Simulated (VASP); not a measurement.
**VASP 6.6.1 run: TiO2**

INCAR

```
IBRION = 2
LREAL = .FALSE.
LWAVE = .FALSE.
ENCUT = 600
EDIFFG = -5E-3
PREC = Accurate
NSW = 30
NBANDS = 19
GGA = PE
LCHARG = .FALSE.
EDIFF = 1E-7
LASPH = .TRUE.
ISMEAR = 0
SIGMA = 3
ISIF = 3
NELM = 53
```

KPOINTS

```
KPOINTS created by Atomic Simulation Environment
0
Gamma
8 8 8
0 0 0
```

POSCAR

```
Ti O
 1.0000000000000000
     0.0000000000000000    2.6712364209000001    2.6712364209000001
     2.6712364209000001    0.0000000000000000    2.6712364209000001
     2.6712364209000001    2.6712364209000001    0.0000000000000000
 Ti  O
   1   2
Cartesian
  0.0000000000000000  0.0000000000000000  0.0000000000000000
  1.3356182104500001  1.3356182104500001  1.3356182104500001
  4.0068546313500004  4.0068546313500004  4.0068546313500004
```

The recommended PBE PAW datasets give the neutral cell 24 valence electrons.

Command

```
mpirun -np 1 vasp_std
```

OSZICAR

```
N       E                     dE             d eps       ncg     rms          rms(c)
DAV:   1     0.259576139581E+03    0.25958E+03   -0.13715E+04  1102   0.156E+03
DAV:   2    -0.963224124926E+01   -0.26921E+03   -0.25658E+03  1212   0.415E+02
DAV:   3    -0.346248121499E+02   -0.24993E+02   -0.24104E+02  1288   0.126E+02
DAV:   4    -0.356462089973E+02   -0.10214E+01   -0.10177E+01  1547   0.238E+01
DAV:   5    -0.356602663458E+02   -0.14057E-01   -0.14050E-01  1285   0.276E+00    0.178E+01
DAV:   6    -0.336522443319E+02    0.20080E+01   -0.58636E+01  1357   0.613E+01    0.240E+01
DAV:   7    -0.286359941762E+02    0.50163E+01   -0.39276E+01  1312   0.547E+01    0.650E+00
DAV:   8    -0.283441345065E+02    0.29186E+00   -0.14527E+00  1247   0.899E+00    0.501E+00
DAV:   9    -0.279993279300E+02    0.34481E+00   -0.17740E+00  1306   0.118E+01    0.341E+00
DAV:  10    -0.278740624369E+02    0.12527E+00   -0.30576E-01  1400   0.475E+00    0.509E-01
...
       N       E                     dE             d eps       ncg     rms          rms(c)
DAV:   1    -0.282991040041E+02   -0.21391E-03   -0.43351E-03  1261   0.753E-01    0.115E-01
DAV:   2    -0.282989607302E+02    0.14327E-03   -0.65521E-04  1228   0.325E-01    0.645E-02
DAV:   3    -0.282989154905E+02    0.45240E-04   -0.31057E-04  1421   0.149E-01    0.326E-02
DAV:   4    -0.282989018291E+02    0.13661E-04   -0.61310E-05  1284   0.885E-02    0.662E-03
DAV:   5    -0.282989027596E+02   -0.93056E-06   -0.47708E-06  1268   0.172E-02    0.519E-03
DAV:   6    -0.282989032874E+02   -0.52781E-06   -0.67173E-07  1435   0.432E-03    0.426E-03
DAV:   7    -0.282989032204E+02    0.67014E-07   -0.16484E-06  1412   0.993E-03    0.136E-03
DAV:   8    -0.282989032983E+02   -0.77892E-07   -0.29882E-07  1066   0.325E-03
   3 F= -.28298903E+02 E0= -.25278820E+02  d E =-.423532E+00
```

It converged. Results: relaxed cell vector lengths 3.541, 3.541, 3.541 Å; relaxed cell volume 31.40 Å³.

```
ionic step  ΔE (meV/atom)  volume (Å³)  largest force (eV/Å)  pressure (GPa)  electronic steps
         1            0.0        38.12                 0.000          -16.44                18
         2         -141.2        31.37                 0.000            0.14                14
         3         -141.2        31.40                 0.000            0.00                 8
```

Why shouldn't this run be trusted?

Smearing far too wide. On sound settings the PBE relaxation ends at 28.24 Å³.

Run time: the VASP run behind this (3 atoms in its input) took 88 s on one MPI rank of Intel Xeon Platinum 8488C. The host was shared with other jobs.
